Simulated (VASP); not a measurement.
Output of a VASP run:

OSZICAR:
```
       N       E                     dE             d eps       ncg     rms          rms(c)
DAV:   1     0.284211158307E+03    0.28421E+03   -0.14712E+04   128   0.108E+03
DAV:   2    -0.180438620835E+02   -0.30226E+03   -0.28397E+03   120   0.322E+02
DAV:   3    -0.364065906496E+02   -0.18363E+02   -0.16924E+02   120   0.925E+01
DAV:   4    -0.369996236150E+02   -0.59303E+00   -0.58568E+00   152   0.156E+01
DAV:   5    -0.370193014651E+02   -0.19678E-01   -0.19674E-01   128   0.249E+00    0.235E+01
DAV:   6    -0.385391858565E+02   -0.15199E+01   -0.12438E+01   168   0.480E+01    0.184E+01
DAV:   7    -0.381911953155E+02    0.34799E+00   -0.69270E+00   192   0.511E+01    0.139E+01
DAV:   8    -0.376602608023E+02    0.53093E+00   -0.28020E+00   178   0.291E+01    0.788E+00
DAV:   9    -0.375681449434E+02    0.92116E-01   -0.43012E-01   166   0.984E+00    0.338E+00
DAV:  10    -0.375721332749E+02   -0.39883E-02   -0.54359E-02   170   0.329E+00    0.109E+00
DAV:  11    -0.375745847920E+02   -0.24515E-02   -0.36410E-03   174   0.701E-01    0.294E-01
DAV:  12    -0.375744019665E+02    0.18283E-03   -0.13435E-03   184   0.718E-01    0.130E-01
DAV:  13    -0.375744499929E+02   -0.48026E-04   -0.11979E-04   172   0.161E-01    0.622E-02
DAV:  14    -0.375744437272E+02    0.62656E-05   -0.17045E-05   192   0.810E-02    0.207E-02
DAV:  15    -0.375744457665E+02   -0.20393E-05   -0.25018E-06   112   0.152E-02    0.472E-03
DAV:  16    -0.375744457173E+02    0.49257E-07   -0.28654E-07    78   0.725E-03
   1 F= -.37574446E+02 E0= -.37565918E+02  d E =-.170545E-01  mag=     8.9684
```

OUTCAR:
```
------------------------ aborting loop because EDIFF is reached ----------------------------------------
  FORCE on cell =-STRESS in cart. coord.  units (eV):
  Direction    XX          YY          ZZ          XY          YZ          ZX
  --------------------------------------------------------------------------------------
  Total       -6.3739253     -6.3739253     -6.3739253     -0.0000000     -0.0000000      0.0000000
  in kB     -197.5877758   -197.5877758   -197.5877758     -0.0000000     -0.0000000      0.0000000
  external PRESSURE =    -197.5877758 kB  Pullay stress =       0.0000000 kB
  volume of cell :       51.68
      direct lattice vectors                 reciprocal lattice vectors
     0.000000000  2.956486000  2.956486000    -0.169119691  0.169119691  0.169119691
     2.956486000  0.000000000  2.956486000     0.169119691 -0.169119691  0.169119691
     2.956486000  2.956486000  0.000000000     0.169119691  0.169119691 -0.169119691
 POSITION                                       TOTAL-FORCE (eV/Angst)
 -----------------------------------------------------------------------------------
      4.43473      4.43473      4.43473         0.000000      0.000000     -0.000000
      1.47824      1.47824      1.47824        -0.000000     -0.000000      0.000000
      0.00000      0.00000      0.00000         0.000000      0.000000      0.000000
      2.95649      2.95649      2.95649         0.000000      0.000000      0.000000
 -----------------------------------------------------------------------------------
    total drift:                               -0.000000      0.000000      0.000000
  FREE ENERGIE OF THE ION-ELECTRON SYSTEM (eV)
  ---------------------------------------------------
  free  energy   TOTEN  =       -37.5744457173 eV

  energy  without entropy=      -37.5573912552  energy(sigma->0) =      -37.56591849

 total charge

# of ion       s       p       d       tot
------------------------------------------
    1        0.324   0.397   6.470   7.191
    2        0.324   0.397   6.470   7.191
    3        0.320   0.384   6.460   7.164
    4        0.311   6.249   7.334  13.895
--------------------------------------------------
tot          1.278   7.427  26.735  35.441

 magnetization (x)

# of ion       s       p       d       tot
------------------------------------------
    1        0.002  -0.026   2.610   2.587
    2        0.002  -0.026   2.610   2.587
    3        0.002  -0.063   2.713   2.652
    4       -0.004  -0.045   1.230   1.181
--------------------------------------------------
tot          0.002  -0.160   9.164   9.006
```
(Selected blocks of OUTCAR.)

**POSCAR**
```
Fe3Rh
1
    0.0000000000     2.9564860000     2.9564860000
    2.9564860000     0.0000000000     2.9564860000
    2.9564860000     2.9564860000     0.0000000000
Fe Rh
3 1
Direct
  0.7500000000   0.7500000000   0.7500000000
  0.2500000000   0.2500000000   0.2500000000
  0.0000000000   0.0000000000   0.0000000000
  0.5000000000   0.5000000000   0.5000000000
```

Problem. Write an INCAR and KPOINTS that could have produced this output.

Solution. One answer among several that fit: the input of the run itself, PBEsol GGA, plane waves, VASP's PBE PAW potentials (set 64).

INCAR:
```
SIGMA=0.272   ! width (eV)
LWAVE=.FALSE.
LASPH=.TRUE.
GGA=PS   ! PBEsol
PREC=Accurate
ENCUT=300
LREAL=.FALSE.
LORBIT=11   ! lm-projected
LMAXMIX=4   ! l cut-off of mixed one-centre charges
ISIF=2   ! forces and stress, cell fixed
NELM=100   ! most electronic steps
SYSTEM=Fe3Rh
ISPIN=2   ! spin-polarised
EDIFF=1E-6   ! SCF stop (eV)
ISMEAR=0   ! Gaussian
LCHARG=.FALSE.
ALGO=Normal   ! blocked Davidson
```

File KPOINTS:
```
Automatic mesh
0
G
  1 1 1
```

POTCAR, in this order: Fe Rh_pv (PBE.64 set). Program: vasp_std. The INCAR's line for the spin-polarised start is left out here.

At this cut-off the stress carries a Pulay error, which pulls relaxed volumes low. The run has a spin-polarised start.

The structure comes from a computed database's Fe3Rh entry; how it stands against other phases isn't given here. The cell was not relaxed at this level. The k-mesh is coarse (spacing up to 1.84 per Å, 2π included), so the numbers may not be converged in it. The run is one of a series of settings (KPOINTS 1×1×1 Γ-centred mesh against the base run), some of them coarse on purpose.
